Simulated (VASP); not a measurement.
All values below come from PBEsol GGA, VASP's PBE PAW potentials (set 64) (plane waves; VASP 6.6.1).

VASP input:

### INCAR
```
# general
SYSTEM =PbI2
PREC   =Accurate
ENCUT  =480
LREAL  =.FALSE.
LASPH  =.TRUE.

# electronic loop
EDIFF  =1E-7
NELM   =100
ALGO   =Normal
LMAXMIX=4

# smearing
ISMEAR =0
SIGMA  =0.05

# functional
GGA    =PS

# ions
ISIF   =2

# output
LWAVE  =.FALSE.
LCHARG =.FALSE.
```

### KPOINTS
```
Automatic mesh
0
gamma
  6 6 4
0 0 0
```

POSCAR:
```
PbI2
14.0641520
  0.1655515560  -0.2819029375   0.0000000000
  0.1571670795   0.2770621580   0.0000000000
  0.0000000000   0.0000000000   0.5000000134
Pb I
1 2
direct
  0.0000000000   0.0000000000   0.0000000000
  0.3333330000   0.6666670000   0.2655665691
  0.6666670000   0.3333330000   0.7344334309
```

POTCAR, in this order: Pb_d I (PBE.64 set). Program: vasp_std.

Without a dispersion term in the relaxation, distances and binding between the weakly bound layers, chains or molecules are unreliable, and so is what depends on them.

Task: Predict the energy per atom (σ→0), largest force.

Result: 
| Quantity | Result |
|---|---|
| energy per atom (σ→0) | -3.111 eV/atom |
| largest force | 0.00155 Ha/bohr |

OSZICAR:
```
...
DAV:   7    -0.933203599773E+01    0.65773E-02   -0.15476E-01  3344   0.219E+00    0.935E-01
DAV:   8    -0.933209415868E+01   -0.58161E-04   -0.20918E-02  2922   0.138E+00    0.212E-01
DAV:   9    -0.933215624833E+01   -0.62090E-04   -0.22230E-03  2972   0.390E-01    0.862E-02
DAV:  10    -0.933221221339E+01   -0.55965E-04   -0.23812E-04  2836   0.135E-01    0.236E-02
DAV:  11    -0.933221985962E+01   -0.76462E-05   -0.30102E-05  3366   0.354E-02    0.116E-02
DAV:  12    -0.933221970779E+01    0.15182E-06   -0.71622E-06  3136   0.191E-02    0.266E-03
DAV:  13    -0.933221977773E+01   -0.69931E-07   -0.57170E-07  3164   0.459E-03
   1 F= -.93322198E+01 E0= -.93322198E+01  d E =-.210997E-11
```

The compound is PbI2 in the 1T layered structure. This cell was strained or had an atom moved on purpose.
